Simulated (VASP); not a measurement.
```
CELL_PARAMETERS angstrom
      1.80540    -3.12704     0.00000
      1.80540     3.12704     0.00000
      0.00000     0.00000     5.66100
ATOMIC_POSITIONS crystal
  Tm 0.33333 0.66667 0.25000
  Tm 0.66667 0.33333 0.75000
```

The base run (VASP): PBE GGA, plane waves, VASP's PBE PAW potentials (set 64). Run with 400 eV cut-off, 11×11×6 Γ-centred mesh, first-order Methfessel-Paxton smearing of 0.10 eV, potentials Tm_3.

The 4f electrons are frozen in the core of the lanthanide potential, so the 4f levels and their magnetism are missing.

One setting is varied; ΔE counts from the base run. The base run took about 20 core-seconds. The timings are rough (shared machines, no repeats); factors under 2 mean little.

```json
[
 {"setting": "base run", "cost over the base run": "reference", "electronic steps": "11", "ΔE (meV/atom)": "0.0"},
 {"setting": "ALGO = Fast", "cost over the base run": "within a factor of 2", "electronic steps": "12", "ΔE (meV/atom)": "0.0"},
 {"setting": "ALGO = All", "cost over the base run": "within a factor of 2", "electronic steps": "16", "ΔE (meV/atom)": "0.0"},
 {"setting": "ALGO = Conjugate", "cost over the base run": "within a factor of 2", "electronic steps": "16", "ΔE (meV/atom)": "0.0"},
 {"setting": "ALGO = Damped", "cost over the base run": "within a factor of 2", "electronic steps": "31", "ΔE (meV/atom)": "0.0"},
 {"setting": "ALGO = VeryFast", "cost over the base run": "about 7 times", "electronic steps": "99", "ΔE (meV/atom)": "85.8"}
]
```

**Question.** Going by the table, which run missed the electronic ground state, and how can one tell?

**Answer.** 
- ALGO = VeryFast. ALGO only picks the electronic solver, so with the same functional, cell, cut-off and mesh every run should reach the same energy.
- The other solvers agree, while this one took 99 steps and ended 85.8 meV/atom higher. That difference is a failure of the solver and not a property of Tm.

Left out are runs that failed, have no time on record or changed the cell.

The compound is Tm in the hcp structure. The cell was not relaxed at this level.
